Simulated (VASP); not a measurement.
Na2Ca2C3O9, 16 atoms in the cell. The cell holds a slab with vacuum, 16 atoms: a = 4.901 Å, b = 6.604 Å, c = 14.615 Å, α = 90.00°, β = 90.00°, γ = 91.02°. The cell was built by a generator and needn't be a form met in nature.

- Program: VASP 6.6.1
- Task: single point
- Functional: PBE
- Potentials or basis: VASP PAW PBE potentials, release 64 (O, C, Ca_sv, Na_pv)
- Cutoff: 520 eV
- k mesh: 3 × 2 × 1
- Occupations: fermi-dirac, width 0.1 eV
- Spin: no spin polarisation
- Dipole correction: no
- Further INCAR settings: LREAL = Auto; ALGO = Fast; EDIFF = 1e-06; NBANDS = 64

Potentials or basis: VASP PAW PBE potentials, release 64 (O, C, Ca_sv, Na_pv).

Command:

```sh
$ cat potpaw_PBE.64/O/POTCAR potpaw_PBE.64/C/POTCAR potpaw_PBE.64/Ca_sv/POTCAR potpaw_PBE.64/Na_pv/POTCAR > POTCAR
$ mpirun -np 1 vasp_std > vasp.out
```

Hardware: 1 thread of AMD EPYC 9R45 (Zen 5), on a shared host.

Problem. How long does it take, and how much memory?

Solution. Wall time 4 min on 1 thread of AMD EPYC 9R45 (Zen 5), with other jobs on the host, peak memory 0.47 GiB. Counts: scf iterations 35, k points 4.
